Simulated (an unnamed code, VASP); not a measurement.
# BN in two plane-wave programs, part 2 of 2

Aim: how closely do two programs agree when they are given the same cell, functional and k mesh? The cell is taken from a series of runs on this material, whose earlier steps may have relaxed, scaled, displaced or heated it; both programs get it as it stands.

VASP 6.6.1 and the unnamed code.

So far: The starting structure; VASP: relaxation of cell and atoms, PBEsol, pair 1; the unnamed code: relaxation of cell and atoms, PBEsol, pair 1; Side by side.

## 5. VASP: relaxation of cell and atoms, PBEsol, pair 2

Level of this step: PBEsol; plane waves and PAW (N, B) (VASP).

The relaxed volume is the usual yardstick between codes: in a stiff, nearly cubic crystal its relative difference is about their pressure difference at one cell divided by the bulk modulus. This pair takes another cell of the material, with 8 atoms against 4 for the pair before.

Contents of INCAR:

```
SYSTEM = BN
PREC = Accurate
ENCUT = 600
EDIFF = 1E-07
NELM = 120
ISMEAR = -1
SIGMA = 0.02
LREAL = .FALSE.
ALGO = Normal
GGA = PS
NBANDS = 24
LORBIT = 11
LWAVE = .FALSE.
LCHARG = .FALSE.
ISIF = 3
IBRION = 2
NSW = 80
EDIFFG = -0.005
LASPH = .TRUE.
GGA_COMPAT = .FALSE.
NELMIN = 4
EFERMI = MIDGAP
KPAR = 4
```

Contents of POSCAR:

```
BN
1.0
    2.5500000000      0.0000000000      0.0000000000
   -1.2750000000      2.2083647800      0.0000000000
    0.0000000000      0.0000000000      8.4000000000
N B
4 4
Direct
    0.6666666567      0.3333333233      0.1875000000
    0.9999999900      0.9999999900      0.4375000000
    0.3333333233      0.6666666567      0.6875000000
    0.9999999900      0.9999999900      0.9375000000
    0.6666666567      0.3333333233      0.0000000000
    0.9999999900      0.9999999900      0.2500000000
    0.3333333233      0.6666666567      0.5000000000
    0.9999999900      0.9999999900      0.7500000000
```

Contents of KPOINTS:

```
Automatic mesh
0
Gamma
13 13 4
0 0 0
```

PAW data sets: N and B (PBE family, release 64).

Started as:

```console
$ mpirun -np 4 vasp_std
```

Numbers of over 12 decimals in the logs are rounded to 6 here.

The log of the run:

```text
[banner, memory and clock lines left out]
running    4 mpi-ranks, on    1 nodes
[...]
[... a notice as in an earlier step ...]

 LDA part: xc-table for (Slater+PW92), standard interpolation
 POSCAR, INCAR and KPOINTS ok, starting setup
[...]
entering main loop
       N       E                     dE             d eps       ncg     rms          rms(c)
DAV:   1     0.117839983555E+03    0.11784E+03   -0.18099E+04  3024   0.145E+03
DAV:   2    -0.708077846249E+02   -0.18865E+03   -0.17840E+03  4144   0.326E+02
DAV:   3    -0.770803182438E+02   -0.62725E+01   -0.62439E+01  4032   0.564E+01
DAV:   4    -0.771241060042E+02   -0.43788E-01   -0.43751E-01  3944   0.507E+00
[...]
DAV:  12    -0.733441842545E+02   -0.26116E-05   -0.64200E-06  3928   0.200E-02    0.410E-03
DAV:  13    -0.733441844811E+02   -0.22668E-06   -0.20362E-07  3096   0.350E-03    0.155E-03
DAV:  14    -0.733441844791E+02    0.20541E-08   -0.22552E-08  2824   0.130E-03
   1 F= -.73344184E+02 E0= -.73344184E+02  d E =-.733442E+02
[... from here on, the cycles between the ionic steps are left out ...]
   2 F= -.73343430E+02 E0= -.73343430E+02  d E =0.754229E-03
   3 F= -.73349548E+02 E0= -.73349548E+02  d E =-.536363E-02
   4 F= -.73349546E+02 E0= -.73349546E+02  d E =-.536190E-02
   5 F= -.73349539E+02 E0= -.73349539E+02  d E =0.770058E-05
   6 F= -.73349581E+02 E0= -.73349581E+02  d E =-.344983E-04
   7 F= -.73349583E+02 E0= -.73349583E+02  d E =-.184877E-05
 trial-energy change:   -0.000002  1 .order   -0.000002   -0.000011    0.000007
 step:   0.4906(harm=  0.4906)  dis= 0.00008  next Energy=   -73.349584 (dE=-0.346E-05)
 reached required accuracy - stopping structural energy minimisation
```

Parts of OUTCAR (step 5):

```text
  Total       -0.0151400     -0.0151400     -0.0065490      0.0000000      0.0000000      0.0000000
  in kB       -0.5164060     -0.5164060     -0.2233793      0.0000000      0.0000000      0.0000000
  external PRESSURE =      -0.4187305 kB  Pullay stress =       0.0000000 kB

 POSITION                                       TOTAL-FORCE (eV/Angst)
 -----------------------------------------------------------------------------------
      1.27296      0.73494      1.57241        -0.000000     -0.000000      0.000443
      1.27296      2.20483      3.65676         0.000000      0.000000     -0.002792
     -0.00000      1.46989      5.75644         0.000000      0.000000      0.000443
      1.27296      2.20483      7.84079         0.000000     -0.000000     -0.002792
      1.27296      0.73494      8.36570        -0.000000     -0.000000     -0.001960
      1.27296      2.20483      2.09524        -0.000000      0.000000      0.004309
     -0.00000      1.46989      4.18167        -0.000000     -0.000000     -0.001960
      1.27296      2.20483      6.27927        -0.000000     -0.000000      0.004309
 -----------------------------------------------------------------------------------
    total drift:                                0.000035      0.000060      0.000394

  FREE ENERGIE OF THE ION-ELECTRON SYSTEM (eV)
  ---------------------------------------------------
  free  energy   TOTEN  =       -73.3495827297 eV

  energy  without entropy=      -73.3495827297  energy(sigma->0) =      -73.34958273

[... 1 part as in an earlier step ...]

[... 3 further parts left out ...]
[key lines of the parts left out:]
E-fermi :  10.2190
```

## 6. The unnamed code: relaxation of cell and atoms, PBEsol, pair 2

The same cell, functional, mesh and smearing now go to the unnamed code.

The cell is taken from a series of runs on this material, whose earlier steps may have relaxed, scaled, displaced or heated it; both programs get it as it stands.

Contents of input.yaml:

```yaml
crystal:
  lattice:
    - [2.55, 0.0, 0.0]
    - [-1.275, 2.20836478, 0.0]
    - [0.0, 0.0, 8.4]
  atoms:
    - { symbol: "N", position: [0.66666667, 0.33333333, 0.1875] }
    - { symbol: "N", position: [0.0, 0.0, 0.4375] }
    - { symbol: "N", position: [0.33333333, 0.66666667, 0.6875] }
    - { symbol: "N", position: [0.0, 0.0, 0.9375] }
    - { symbol: B, position: [0.66666667, 0.33333333, 0.0] }
    - { symbol: B, position: [0.0, 0.0, 0.25] }
    - { symbol: B, position: [0.33333333, 0.66666667, 0.5] }
    - { symbol: B, position: [0.0, 0.0, 0.75] }
kpoints:
  mp_grid: { grid: [13, 13, 4] }
scf:
  occupations: { method: fermi_dirac, width: 0.02 }
hamiltonian:
  xc: pbesol
  pseudopotentials: { kind: paw, paw: { folder: soft_1 }, xc_functional: pbe }
basis:
  ecutwfc: 600
output:
  forces: true
  stress: true
relax:
  f_tol: 0.005
  max_steps: 70
  cell: { stress_tol: 0.02, p_target: 0 }
```

Started as:

```console
$ dft run input.yaml --threads 4 --pin off --max-ram 10240MiB --backend cpu --events-out ev --progress --plain --runs-dir out
```

The log of the run:

```text
[...]
Crystal: 8 atoms, lattice volume = 47.303 Å³
Basis set: ecut = 600 eV, 1569 PW (Γ), exchange–correlation on 48×48×144 points (8 copies of the dense FFT grid, shifted against one another)
Bands: 24, of which v1, the nominal top of the filled ones, is band 16 counted from 1 (15 counted from 0)
Symmetry: 12 space group operations
[...]
k-points: 63 of 676 (time reversal used)
[...]
- [-1.272389, 2.203843, 0]
    - [0, 0.0, 8.364574]
  atoms:
    - { symbol: N, position: [0.666667, 0.333333, 0.187912] }
    - { symbol: N, position: [0, 0, 0.436981] }
    - { symbol: N, position: [0.333333, 0.666667, 0.687912] }
    - { symbol: N, position: [0, 0, 0.936981] }
    - { symbol: B, position: [0.666667, 0.333333, -0.000294555] }
    - { symbol: B, position: [0, 0, 0.250401] }
    - { symbol: B, position: [0.333333, 0.666667, 0.499705] }
    - { symbol: B, position: [0, 0, 0.750401] }
[key lines of the parts left out:]
SCF converged after 8 iterations
Free energy (F): -2135.322347 eV
Fermi energy:    14.017327 eV
P = ⅓ Tr σ = -0.0055 GPa (-0.055 kbar)
```

Together with a second run for the bands and any earlier pass of the relaxation (not shown), it took 5.1 s on 4 threads of AMD EPYC 9B45 (Zen 5), shared host.

## 7. Comparison

Compared:

```tsv
quantity	unnamed code	VASP	difference
volume (Å³)	46.91	46.97	-0.13 %
edge a after relaxation, in the typed setting (Å)	2.545	2.546	-0.04 %
edge c after relaxation, in the typed setting (Å)	8.365	8.368	-0.04 %
```

## 8. VASP: relaxation of cell and atoms, PBEsol, pair 3

The relaxed volume is the usual yardstick between codes: in a stiff, nearly cubic crystal its relative difference is about their pressure difference at one cell divided by the bulk modulus. This pair takes another cell of the material, with 12 atoms against 8 for the pair before.

INCAR: that of step 5 with these lines changed.

```diff
@@ -10,3 +10,3 @@
 GGA = PS
-NBANDS = 24
+NBANDS = 36
 LORBIT = 11
```

Contents of POSCAR:

```
BN
1.0
    2.5500000000      0.0000000000      0.0000000000
   -1.2750000000      2.2083647800      0.0000000000
    0.0000000000      0.0000000000     12.6000000000
N B
6 6
Direct
    0.0000000000      0.0000000000      0.1250000000
    0.3333333333      0.6666666667      0.2916666700
    0.6666666667      0.3333333333      0.4583333300
    0.0000000000      0.0000000000      0.6250000000
    0.6666666667      0.3333333333      0.7916666700
    0.3333333333      0.6666666667      0.9583333300
    0.0000000000      0.0000000000      0.0000000000
    0.3333333333      0.6666666667      0.1666666700
    0.6666666667      0.3333333333      0.3333333300
    0.0000000000      0.0000000000      0.5000000000
    0.6666666667      0.3333333333      0.6666666700
    0.3333333333      0.6666666667      0.8333333300
```

Contents of KPOINTS:

```
Automatic mesh
0
Gamma
13 13 3
0 0 0
```

Started as:

```console
$ mpirun -np 4 vasp_std
```

The log of the run:

```text
[banner, memory and clock lines left out]
running    4 mpi-ranks, on    1 nodes
[...]
[... a notice as in an earlier step ...]

 LDA part: xc-table for (Slater+PW92), standard interpolation
 POSCAR, INCAR and KPOINTS ok, starting setup
[...]
entering main loop
       N       E                     dE             d eps       ncg     rms          rms(c)
DAV:   1     0.204249059479E+03    0.20425E+03   -0.28031E+04  3024   0.148E+03
DAV:   2    -0.103507766301E+03   -0.30776E+03   -0.29047E+03  3908   0.340E+02
DAV:   3    -0.115599561100E+03   -0.12092E+02   -0.12023E+02  4000   0.661E+01
DAV:   4    -0.115708151399E+03   -0.10859E+00   -0.10838E+00  3992   0.642E+00
[...]
DAV:  12    -0.110042526425E+03   -0.42001E-05   -0.10007E-05  3892   0.201E-02    0.547E-03
DAV:  13    -0.110042526860E+03   -0.43480E-06   -0.75231E-07  3928   0.497E-03    0.291E-03
DAV:  14    -0.110042526828E+03    0.32090E-07   -0.10434E-07  2416   0.219E-03
   1 F= -.11004253E+03 E0= -.11004253E+03  d E =-.110043E+03
[... from here on, the cycles between the ionic steps are left out ...]
   2 F= -.11004534E+03 E0= -.11004534E+03  d E =-.281396E-02
   3 F= -.11005240E+03 E0= -.11005240E+03  d E =-.987501E-02
   4 F= -.11005252E+03 E0= -.11005252E+03  d E =-.119299E-03
   5 F= -.11005275E+03 E0= -.11005275E+03  d E =-.352065E-03
   6 F= -.11005275E+03 E0= -.11005275E+03  d E =0.365054E-06
   7 F= -.11005278E+03 E0= -.11005278E+03  d E =-.309169E-04
[...]
reached required accuracy - stopping structural energy minimisation
```

Parts of OUTCAR (step 8):

```text
  Total       -0.0095215     -0.0095215      0.0104716      0.0000000      0.0000000     -0.0000000
  in kB       -0.2166147     -0.2166147      0.2382296      0.0000000      0.0000000     -0.0000000
  external PRESSURE =      -0.0650000 kB  Pullay stress =       0.0000000 kB

 POSITION                                       TOTAL-FORCE (eV/Angst)
 -----------------------------------------------------------------------------------
      2.54733      0.00000      1.57115        -0.000000      0.000000     -0.000276
     -0.00000      1.47070      3.65563        -0.000000      0.000000     -0.000769
      1.27367      0.73535      5.73803         0.000000     -0.000000     -0.001439
      2.54733      0.00000      7.83723         0.000000     -0.000000     -0.000276
      1.27367      0.73535      9.92172         0.000000     -0.000000     -0.000769
     -0.00000      1.47070     12.00411        -0.000000      0.000000     -0.001439
     -0.00000      0.00000     12.52878        -0.000000     -0.000000      0.000114
     -0.00000      1.47070      2.09426         0.000000     -0.000000      0.001384
      1.27367      0.73535      4.17604         0.000000     -0.000000      0.000986
     -0.00000      0.00000      6.26269        -0.000000     -0.000000      0.000114
      1.27367      0.73535      8.36034        -0.000000     -0.000000      0.001384
     -0.00000      1.47070     10.44212        -0.000000     -0.000000      0.000986
 -----------------------------------------------------------------------------------
    total drift:                                0.000000      0.000000      0.000217

  FREE ENERGIE OF THE ION-ELECTRON SYSTEM (eV)
  ---------------------------------------------------
  free  energy   TOTEN  =      -110.0527848191 eV

  energy  without entropy=     -110.0527848191  energy(sigma->0) =     -110.05278482

[... 1 part as in an earlier step ...]

[... 3 further parts left out ...]
[key lines of the parts left out:]
E-fermi :  10.0335
```

## 9. The unnamed code: relaxation of cell and atoms, PBEsol, pair 3

The same cell, functional, mesh and smearing now go to the unnamed code.

The cell is taken from a series of runs on this material, whose earlier steps may have relaxed, scaled, displaced or heated it; both programs get it as it stands.

input.yaml, the sections that differ from step 6:

```yaml
crystal:
  lattice:
    - [2.55, 0.0, 0.0]
    - [-1.275, 2.20836478, 0.0]
    - [0.0, 0.0, 12.6]
  atoms:
    - { symbol: "N", position: [0.0, 0.0, 0.125] }
    - { symbol: "N", position: [0.33333333, 0.66666667, 0.29166667] }
    - { symbol: "N", position: [0.66666667, 0.33333333, 0.45833333] }
    - { symbol: "N", position: [0.0, 0.0, 0.625] }
    - { symbol: "N", position: [0.66666667, 0.33333333, 0.79166667] }
    - { symbol: "N", position: [0.33333333, 0.66666667, 0.95833333] }
    - { symbol: B, position: [0.0, 0.0, 0.0] }
    - { symbol: B, position: [0.33333333, 0.66666667, 0.16666667] }
    - { symbol: B, position: [0.66666667, 0.33333333, 0.33333333] }
    - { symbol: B, position: [0.0, 0.0, 0.5] }
    - { symbol: B, position: [0.66666667, 0.33333333, 0.66666667] }
    - { symbol: B, position: [0.33333333, 0.66666667, 0.83333333] }
kpoints:
  mp_grid: { grid: [13, 13, 3] }
# scf, hamiltonian, basis, output, relax: as in step 6
```

Started as:

```console
$ dft run input.yaml --threads 4 --pin off --max-ram 10240MiB --backend cpu --events-out ev --progress --plain --runs-dir out
```

The log of the run:

```text
[...]
Crystal: 12 atoms, lattice volume = 70.955 Å³
Basis set: ecut = 600 eV, 2355 PW (Γ), exchange–correlation on 48×48×216 points (8 copies of the dense FFT grid, shifted against one another)
Bands: 36, of which v1, the nominal top of the filled ones, is band 24 counted from 1 (23 counted from 0)
Symmetry: 12 space group operations
[...]
- { symbol: N, position: [0.666667, 0.333333, 0.791701] }
    - { symbol: N, position: [0.333333, 0.666667, 0.957860] }
    - { symbol: B, position: [0, 0, -0.000275843] }
    - { symbol: B, position: [0.333333, 0.666667, 0.167116] }
    - { symbol: B, position: [0.666667, 0.333333, 0.333225] }
    - { symbol: B, position: [0, 0, 0.499724] }
    - { symbol: B, position: [0.666667, 0.333333, 0.667116] }
    - { symbol: B, position: [0.333333, 0.666667, 0.833225] }
[key lines of the parts left out:]
SCF converged after 7 iterations
Free energy (F): -3203.011696 eV
Fermi energy:    13.831611 eV
P = ⅓ Tr σ = -0.0004 GPa (-0.004 kbar)
```

Together with a second run for the bands and any earlier pass of the relaxation (not shown), it took 31 s on 4 threads of Arm Neoverse V1, shared host.

## 10. Differences

The two programs side by side:

```tsv
quantity	unnamed code	VASP	difference
volume (Å³)	70.34	70.43	-0.12 %
edge a after relaxation, in the typed setting (Å)	2.546	2.547	-0.04 %
edge c after relaxation, in the typed setting (Å)	12.528	12.532	-0.04 %
```

## 11. Outcome

```json
{
  "difference in volume (relaxation of cell and atoms, PBEsol, pair 1)": "-0.12 %",
  "difference in volume (relaxation of cell and atoms, PBEsol, pair 2)": "-0.13 %",
  "difference in volume (relaxation of cell and atoms, PBEsol, pair 3)": "-0.12 %"
}
```

In words: The difference in volume is -0.13 % (relaxation of cell and atoms, PBEsol, pair 2), within the 1.2 % picked in this series as the mark of a large difference, as far as the stopping tolerances let one tell. VASP runs on this material, other cells and data sets included, that failed, so that no pair exists: relaxation of cell and atoms, PBEsol (timeout). 3 further pairs of this series are not shown here. Such differences can come from data sets, numerical settings and the points named under the comparisons, not from the functional's error against experiment.

[Lines on the potential files, build, host, timing and source positions are cut from VASP's logs without a mark.]

[Logs are printed without paths, hosts, clocks, repeated set-up lines and the standing remarks that a program may print on its own settings, such as how far it seeks lower states.]

[Hosts, paths, dates, database ids (printed as entryN), source tags and the programs' standing remarks are cut or masked in the printed files.]

[VASP runs that did not converge can be left out without a line of their own.]
